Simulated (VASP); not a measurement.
A convergence study with VASP on GdN (rock salt): one setting is varied, all else stays as given below, so the limit is that of these other settings. The cell's lengths are 1 % over those of the tabulated start and one atom is moved, so it is off equilibrium.

```yaml
crystal:
  lattice:
    - [0.00000, 2.51490, 2.51490]
    - [2.51490, 0.00000, 2.51490]
    - [2.51490, 2.51490, 0.00000]
  atoms:
    - { symbol: Gd, position: [0.00000, 0.00000, 0.00000] }
    - { symbol: N, position: [0.48795, 0.51205, 0.51205] }
```

Computed with PBE GGA, VASP's PBE PAW potentials (set 64) (plane waves; VASP). The tightest run used: 1000 eV cut-off, 10×10×10 Γ-centred mesh, Gaussian smearing of 0.050 eV, potentials Gd_3 N.

The 4f electrons are frozen in the core of the lanthanide potential, so 4f levels, which can set the real gap, and their magnetism are missing.

Q: The settings run are ENCUT = 250; ENCUT = 300; ENCUT = 350; ENCUT = 400; ENCUT = 450; ENCUT = 500; ENCUT = 550; ENCUT = 600; ENCUT = 650; ENCUT = 700; ENCUT = 750; ENCUT = 800; ENCUT = 850; ENCUT = 1000. From which on does the stress (every component) stay within 0.5 GPa of the tightest run?

A: From ENCUT = 500 on: it is off by 0.11 there and by no more than 0.5 in any finer run, while ENCUT = 450 is off by 0.60.
```
setting       E (eV/atom)  pressure (GPa)  largest force (eV/Å)  plane waves  difference judged (GPa)
------------  -----------  --------------  --------------------  -----------  -----------------------
ENCUT = 250       -8.1424          -29.91                 0.016          302                    25.77
ENCUT = 300       -8.0802          -17.54                 0.010          388                    13.40
ENCUT = 350       -8.0748          -10.17                 0.013          495                     6.03
ENCUT = 400       -8.0779           -6.43                 0.015          589                     2.29
ENCUT = 450       -8.0776           -4.74                 0.016          701                     0.60
ENCUT = 500       -8.0764           -4.25                 0.016          869                     0.11
ENCUT = 550       -8.0762           -4.23                 0.015          951                     0.09
ENCUT = 600       -8.0769           -4.30                 0.015         1073                     0.16
ENCUT = 650       -8.0778           -4.33                 0.016         1243                     0.18
ENCUT = 700       -8.0786           -4.31                 0.016         1363                     0.16
ENCUT = 750       -8.0790           -4.27                 0.016         1524                     0.12
ENCUT = 800       -8.0794           -4.22                 0.016         1660                     0.07
ENCUT = 850       -8.0795           -4.18                 0.016         1816                     0.04
ENCUT = 1000      -8.0796           -4.15                 0.016         2301                     0.00
```

Left out are rungs that failed or repeat a setting and relaxations that didn't move; long series are thinned to 24 rows.

The compound is GdN in the rock salt structure. The cell was not relaxed at this level, it is distorted from the ideal structure.
